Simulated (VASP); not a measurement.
GaSb (zinc blende): the mBJ gap over mesh and path against the volume, with the cell scaled uniformly; LDA's own equilibrium is at 27.682 Å³/atom. VASP (PAW), 400 eV cut-off, 9×9×9 Γ-centred mesh, Gaussian smearing of 0.050 eV, potentials Ga_d Sb. mBJ is a potential without an energy functional, so only the levels count.  Fit the value as a straight line in ln V.

```
V (Å³/atom)  mBJ gap over mesh and path (eV)
-----------  -------------------------------
24.361                                 1.052
25.191                                 1.129
26.021                                 1.197
26.852                                 1.136
27.682                                 1.073
28.513                                 0.882
```

Q: Fit the rows as the text says and predict the value at 29.343.

A: The slope against ln V is -0.94 eV. It isn't the deformation potential of any one gap, since the rows rise and then fall as the conduction-band minimum moves from one valley to another. The line misses the rows by up to 0.123 and gives 0.978 at 29.343. The run gave 0.673, -0.305 from the line, so a single straight line fails both within the rows and beyond them.

Left out are failed runs and those whose mesh is unfit for this quantity.

The compound is GaSb in the zinc blende structure.
